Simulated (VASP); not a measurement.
All values below come from PBE GGA, VASP's PBE PAW potentials (set 64) (plane waves; VASP).

The input files of a VASP run:

INCAR:
```
LDIPOL = .TRUE.
SYSTEM = Ir(210) slab
ENCUT = 400
PREC = Normal
LVHAR = .TRUE.
LCHARG = .FALSE.
SIGMA = 0.1
LMAXMIX = 6
NELM = 100   ! most electronic steps
ISMEAR = 1
NELMIN = 4
ALGO = Normal
GGA = PE   ! PBE
DIPOL = 0.5 0.5 0.5
LASPH = .TRUE.   ! aspherical one-centre terms
LWAVE = .FALSE.
LREAL = .FALSE.   ! projection in real space or not
IDIPOL = 3
EDIFF = 1E-6
LORBIT = 11   ! lm-projected
```

### POSCAR
```
Ir(210) slab
1
    4.7420032037     0.0000000000     0.0000000000
    3.1613358052     3.5344803633     0.0000000000
    0.0000000000     0.0000000000    25.5135435120
Ir
12
Direct
  0.3502115570   0.3502115570   0.3187913947
  0.6511210793   0.6511210793   0.3479060938
  0.9525145903   0.9525145903   0.3780491091
  0.2467389558   0.2467389558   0.4150041713
  0.5467668118   0.5467668118   0.4493184611
  0.8496657475   0.8496657475   0.4829612663
  0.1503342525   0.1503342525   0.5170387337
  0.4532331882   0.4532331882   0.5506815389
  0.7532610442   0.7532610442   0.5849958287
  0.0474854097   0.0474854097   0.6219508909
  0.3488789207   0.3488789207   0.6520939062
  0.6497884430   0.6497884430   0.6812086053
```

File KPOINTS:
```
Automatic mesh
0
Gamma
8 8 1
0 0 0
```

POTCAR, in this order: Ir (PBE.64 set). Program: vasp_std. Read from the step before: WAVECAR.

The resulting files:

OSZICAR:
```
       N       E                     dE             d eps       ncg     rms          rms(c)
DAV:   1    -0.998377219101E+02   -0.99838E+02   -0.50911E-02  5136   0.150E+00    0.117E+00
DAV:   2    -0.100303145982E+03   -0.46542E+00   -0.18708E+00  5200   0.930E+00    0.716E+00
DAV:   3    -0.998186911166E+02    0.48445E+00   -0.13517E+00  5192   0.747E+00    0.419E-01
DAV:   4    -0.998199038814E+02   -0.12128E-02   -0.35218E-02  4176   0.824E-01    0.162E-01
DAV:   5    -0.998197924762E+02    0.11141E-03   -0.26943E-03  4144   0.321E-01    0.381E-02
DAV:   6    -0.998198074876E+02   -0.15011E-04   -0.24379E-04  4120   0.115E-01    0.304E-02
DAV:   7    -0.998198030258E+02    0.44618E-05   -0.45787E-05  4256   0.588E-02    0.170E-02
DAV:   8    -0.998198112315E+02   -0.82057E-05   -0.12469E-05  3808   0.222E-02    0.181E-02
DAV:   9    -0.998198135300E+02   -0.22985E-05   -0.84647E-06  3376   0.244E-02    0.988E-03
DAV:  10    -0.998198150722E+02   -0.15421E-05   -0.21483E-06  1736   0.137E-02    0.267E-03
DAV:  11    -0.998198184734E+02   -0.34012E-05   -0.20381E-06  2216   0.500E-03    0.236E-03
DAV:  12    -0.998198207203E+02   -0.22469E-05   -0.41623E-07  1664   0.543E-03    0.947E-04
DAV:  13    -0.998198225911E+02   -0.18708E-05   -0.13571E-07  1672   0.220E-03    0.797E-04
DAV:  14    -0.998198239166E+02   -0.13255E-05   -0.70940E-08  1640   0.173E-03    0.467E-04
DAV:  15    -0.998198260946E+02   -0.21781E-05   -0.57895E-08  1624   0.812E-04    0.439E-04
DAV:  16    -0.998198283390E+02   -0.22444E-05   -0.37545E-08  1568   0.819E-04    0.265E-04
DAV:  17    -0.998198297561E+02   -0.14172E-05   -0.22546E-08  1544   0.612E-04    0.240E-04
DAV:  18    -0.998198307339E+02   -0.97777E-06   -0.21966E-08  1544   0.490E-04
   1 F= -.99819831E+02 E0= -.99819068E+02  d E =-.228726E-02
```

**OUTCAR**
```
------------------------ aborting loop because EDIFF is reached ----------------------------------------
  FORCE on cell =-STRESS in cart. coord.  units (eV):
  Direction    XX          YY          ZZ          XY          YZ          ZX
  --------------------------------------------------------------------------------------
  Total       -8.7399503     -7.2434995     -3.6302649     -0.8365417     -0.1865159     -0.4170622
  in kB      -32.7462331    -27.1394360    -13.6016219     -3.1342958     -0.6988248     -1.5626192
  external PRESSURE =     -24.4957637 kB  Pullay stress =       0.0000000 kB
  volume of cell :      427.62
      direct lattice vectors                 reciprocal lattice vectors
     4.742003204  0.000000000  0.000000000     0.210881342 -0.188618034  0.000000000
     3.161335805  3.534480363  0.000000000     0.000000000  0.282927021  0.000000000
     0.000000000  0.000000000 25.513543512     0.000000000  0.000000000  0.039194869
 POSITION                                       TOTAL-FORCE (eV/Angst)
 -----------------------------------------------------------------------------------
      2.76784      1.23782      8.13350         0.023993      0.010730      0.084123
      5.14603      2.30137      8.87632        -0.001892     -0.000846      0.209029
      7.52805      3.36664      9.64537         0.088583      0.039616     -0.025777
      1.95006      0.87209     10.58823        -0.069741     -0.031189      0.278869
      4.32128      1.93254     11.46371        -0.027971     -0.012509      0.108683
      6.71520      3.00313     12.32205         0.042332      0.018931     -0.134000
      1.18814      0.53135     13.19149        -0.042332     -0.018931      0.134000
      3.58206      1.60194     14.04984         0.027971      0.012509     -0.108683
      5.95328      2.66239     14.92532         0.069741      0.031189     -0.278869
      0.37529      0.16784     15.86817        -0.088583     -0.039616      0.025777
      2.75731      1.23311     16.63723         0.001892      0.000846     -0.209029
      5.13550      2.29666     17.38005        -0.023993     -0.010730     -0.084123
 -----------------------------------------------------------------------------------
    total drift:                                0.000000      0.000000      0.000000
  FREE ENERGIE OF THE ION-ELECTRON SYSTEM (eV)
  ---------------------------------------------------
  free  energy   TOTEN  =       -99.8198307339 eV

  energy  without entropy=      -99.8175434756  energy(sigma->0) =      -99.81906831

 total charge

# of ion       s       p       d       tot
------------------------------------------
    1        0.657   0.396   7.000   8.054
    2        0.664   0.586   6.895   8.145
    3        0.668   0.665   6.932   8.264
    4        0.663   0.704   6.934   8.301
    5        0.657   0.692   6.936   8.285
    6        0.655   0.694   6.935   8.284
    7        0.655   0.694   6.935   8.284
    8        0.657   0.692   6.936   8.285
    9        0.663   0.704   6.934   8.301
   10        0.668   0.665   6.932   8.264
   11        0.664   0.586   6.895   8.145
   12        0.657   0.396   7.000   8.054
--------------------------------------------------
tot          7.928   7.473  83.265  98.666
```
(Selected blocks of OUTCAR.)

The run did not end as a converged relaxation.

The cell is a thin slab with vacuum, built from Ir (fcc): (210) face.
